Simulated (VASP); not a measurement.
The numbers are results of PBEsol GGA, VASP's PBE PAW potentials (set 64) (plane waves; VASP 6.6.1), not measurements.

Input for VASP

POSCAR:
```
Mo
1
   -1.5650523707     1.5650523707     1.5650523707
    1.5650523707    -1.5650523707     1.5650523707
    1.5650523707     1.5650523707    -1.5650523707
Mo
1
Direct
  0.0000000000   0.0000000000   0.0000000000
```

### INCAR
```
! general
SYSTEM   =  Mo
PREC     =  Accurate
ENCUT    =  400
LREAL    =  .False.   ! projection in real space or not
LASPH    =  .True.   ! aspherical one-centre terms
ICHARG   =  11   ! fixed density

! electronic loop
EDIFF    =  1E-7
NELM     =  100
ALGO     =  Normal
LMAXMIX  =  4   ! l cut-off of mixed one-centre charges

! smearing
ISMEAR   =  0   ! Gaussian
SIGMA    =  0.05   ! width (eV)

! functional
GGA      =  PS   ! PBEsol

! output
LWAVE    =  .False.
LCHARG   =  .False.
LORBIT   =  11
```

KPOINTS:
```
k-points along high-symmetry lines
15
Line-mode
Reciprocal
  0.000000   0.000000   0.000000 ! GAMMA
  0.500000  -0.500000   0.500000 ! H

  0.500000  -0.500000   0.500000 ! H
  0.000000   0.000000   0.500000 ! N

  0.000000   0.000000   0.500000 ! N
  0.000000   0.000000   0.000000 ! GAMMA

  0.000000   0.000000   0.000000 ! GAMMA
  0.250000   0.250000   0.250000 ! P

  0.250000   0.250000   0.250000 ! P
  0.500000  -0.500000   0.500000 ! H

  0.250000   0.250000   0.250000 ! P
  0.000000   0.000000   0.500000 ! N
```

POTCAR, in this order: Mo_sv (PBE.64 set). Program: vasp_std. Read from the step before: CHGCAR.

The resulting files:

File OUTCAR:
```
 ion  position               nearest neighbor table
   1  0.000  0.000  0.000-
  LATTYP: Found a body centered cubic cell.
 ALAT       =     3.1301047414
 Subroutine PRICEL returns:
 Original cell was already a primitive cell.
 Subroutine GETGRP returns: Found 48 space group operations
The static configuration has the point symmetry O_h .
The dynamic configuration has the point symmetry O_h .
 Subroutine INISYM returns: Found 48 space group operations
   k-points           NKPTS =     90   k-points in BZ     NKDIM =     90   number of bands    NBANDS=     11
   number of dos      NEDOS =    301   number of ions     NIONS =      1
   total plane-waves  NPLWV =   5832
   dimension x,y,z NGX =    18 NGY =   18 NGZ =   18
   dimension x,y,z NGXF=    36 NGYF=   36 NGZF=   36
   ions per type =               1
   PREC   = accura    normal or accurate (medium, high low for compatibility)
   ISTART =      0    job   : 0-new  1-cont  2-samecut
   ICHARG =     11    charge: 1-file 2-atom 10-const
   ISPIN  =      1    spin polarized calculation?
   LNONCOLLINEAR =      F non collinear calculations
   LSORBIT =      F    spin-orbit coupling
   INIWAV =      1    electr: 0-lowe 1-rand  2-diag
   ENCUT  =  400.0 eV  29.40 Ry    5.42 a.u.   4.42  4.42  4.42*2*pi/ulx,y,z
   NELM   =    100;   NELMIN=  2; NELMDL= -5     # of ELM steps
...
```

OSZICAR:
```
       N       E                     dE             d eps       ncg     rms          rms(c)
DAV:   1     0.708702526209E+02    0.70870E+02   -0.73605E+03  2020   0.109E+03
DAV:   2    -0.115519334675E+02   -0.82422E+02   -0.79104E+02  2124   0.300E+02
DAV:   3    -0.125332774240E+02   -0.98134E+00   -0.96938E+00  2222   0.320E+01
DAV:   4    -0.125359158786E+02   -0.26385E-02   -0.26381E-02  2167   0.194E+00
DAV:   5    -0.125359298169E+02   -0.13938E-04   -0.13936E-04  2335   0.134E-01
DAV:   6    -0.125359299550E+02   -0.13811E-06   -0.13814E-06  2193   0.121E-02
DAV:   7    -0.125359299569E+02   -0.18517E-08   -0.18784E-08  1785   0.119E-03
   1 F= -.12535930E+02 E0= -.12535701E+02  d E =-.458485E-03
```

**OUTCAR**
```
 val. band max:       13.1142023270   @ k =   0.0000   0.0000   0.3929

 cond. band min:      13.1951688310   @ k =   0.1071  -0.1071   0.1071



 k-point     1 :       0.0000    0.0000    0.0000
  band No.  band energies     occupation
      1     -48.4242      2.00000
      2     -21.6688      2.00000
      3     -21.6688      2.00000
      4     -21.6688      2.00000
      5       5.4290      2.00000
      6      11.3678      2.00000
      7      11.3678      2.00000
      8      11.3678      2.00000
      9      14.4548      0.00000
     10      14.4548      0.00000
     11      27.6143      0.00000

 k-point     2 :       0.0357   -0.0357    0.0357
  band No.  band energies     occupation
      1     -48.4171      2.00000
      2     -21.6956      2.00000
      3     -21.6800      2.00000
      4     -21.6800      2.00000
      5       5.5458      2.00000
      6      11.3600      2.00000
      7      11.3600      2.00000
      8      11.4192      2.00000
      9      14.2959      0.00000
     10      14.5103      0.00000
     11      27.7699      0.00000

 k-point     3 :       0.0714   -0.0714    0.0714
  band No.  band energies     occupation
      1     -48.3965      2.00000
      2     -21.7763      2.00000
      3     -21.7168      2.00000
      4     -21.7168      2.00000
      5       5.8858      2.00000
      6      11.3445      2.00000
      7      11.3445      2.00000
      8      11.5710      2.00000
      9      13.8502      0.00000
     10      14.6700      0.00000
     11      28.1521      0.00000

 k-point     4 :       0.1071   -0.1071    0.1071
  band No.  band energies     occupation
      1     -48.3636      2.00000
      2     -21.8982      2.00000
      3     -21.7763      2.00000
      4     -21.7763      2.00000
      5       6.4180      2.00000
      6      11.3467      2.00000
      7      11.3467      2.00000
      8      11.8210      2.00000
      9      13.1952      0.29651
     10      14.9180      0.00000
...
```

The density is held fixed in this step, so its total energy and stress have no physical meaning.

The crystal is Mo in the bcc structure. It was relaxed first. It is a metal: the "val. band max" and "cond. band min" in the log only bracket the Fermi level among the k-points on the lines and are no band gap. That Fermi level and the occupations come from the lines alone, not from a uniform mesh.
